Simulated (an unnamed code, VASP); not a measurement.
# SiSbTe3 in VASP and in the unnamed code

Contents of INCAR:

```
SYSTEM = SiSbTe3
PREC = Accurate
ENCUT = 600
EDIFF = 1E-7
ISMEAR = 0
SIGMA = 0.1
LREAL = .False.
LASPH = .True.
NELM = 100
ALGO = Normal
ISIF = 3
LWAVE = .False.
LCHARG = .False.
GGA = PE
IBRION = 2
NSW = 90
EDIFFG = -0.04
```

File KPOINTS:

```
Automatic mesh
0
Gamma
  3 3 3
  0 0 0
```

The input POSCAR:

```
SiSbTe3
1.0
    3.4766374000      2.0072375400      3.5682692800
   -3.4766374000      2.0072375400      3.5682692800
    0.0000000000     -4.0144750800      3.5682692800
Si Sb Te
1 1 3
Direct
    0.2346738500      0.2346738500      0.2346738500
    0.4567627600      0.4567627600      0.4567627600
    0.4904888700      0.0161814400      0.4904888700
    0.4904888700      0.4904888700      0.0161814400
    0.0161814400      0.4904888700      0.4904888700
```

Input for the unnamed code:

```yaml
crystal:
  lattice:
    - [3.4766374, 2.00723754, 3.56826928]
    - [-3.4766374, 2.00723754, 3.56826928]
    - [0.0, -4.01447508, 3.56826928]
  atoms:
    - { symbol: Si, position: [0.23467385, 0.23467385, 0.23467385] }
    - { symbol: Sb, position: [0.45676276, 0.45676276, 0.45676276] }
    - { symbol: Te, position: [0.49048887, 0.01618144, 0.49048887] }
    - { symbol: Te, position: [0.49048887, 0.49048887, 0.01618144] }
    - { symbol: Te, position: [0.01618144, 0.49048887, 0.49048887] }
basis:
  ecutwfc: 420
kpoints:
  mp_grid: { grid: [3, 3, 3] }
hamiltonian:
  xc: pbe
scf:
  occupations: { method: gaussian, width: 0.1 }
  lower_state_search: "off"
output:
  forces: true
  stress: true
  eigenvalues: true
relax:
  adjacent_minimum: "off"
  f_tol: 0.04
  max_steps: 70
  cell: { stress_tol: 0.4 }
```

Alike in both runs: task relaxation of cell and atoms; functional PBE; k mesh 3 × 3 × 3; occupations gaussian, width 0.1 eV; no spin polarisation.

```csv
,VASP,unnamed code
version,VASP 6.6.1,unnamed code
potentials or method,"VASP PAW PBE potentials, release 64 (Si, Sb, Te)","scalar-relativistic, plane waves, PAW"
plane-wave cutoff (eV),600,420
valence electrons in the cell,27,67
```

```csv
,VASP,unnamed code,unnamed code less VASP
"gap on the k mesh at the Fermi level, each at its own relaxed structure (eV)",none,none,-
relaxed volume (Å³/atom),43.39,43.08,-0.305
relaxed cell length with the largest relative difference (Å),6.160,6.141,-0.0186
energy change over the relaxation (meV/atom),-2216,-2163,+53.2
```

A gap of «none» marks a metal or a gap that the smearing closes. The two sets of potentials don't hold the same shells in valence.

Caveats: the k mesh is coarse (spacing up to 0.40 Å⁻¹), so the values aren't converged; the volume moved by over 15 % (VASP). Spin-orbit coupling is left out, which matters for the levels of Sb, Te.

Time and hardware:

- unnamed code: 23 s of wall time on 1 thread of an AMD EPYC 9R45 (Zen 5), started by `dft run input.yaml --threads 1 --pin off --max-ram 2560MiB --backend cpu --events-out ev --progress --plain --runs-dir out`.

Each run was timed once on a host shared with other jobs, which can slow it. The unnamed code's time covers its whole relaxation, of 16 steps. The unnamed code was a development build. These times show the scale of the cost.
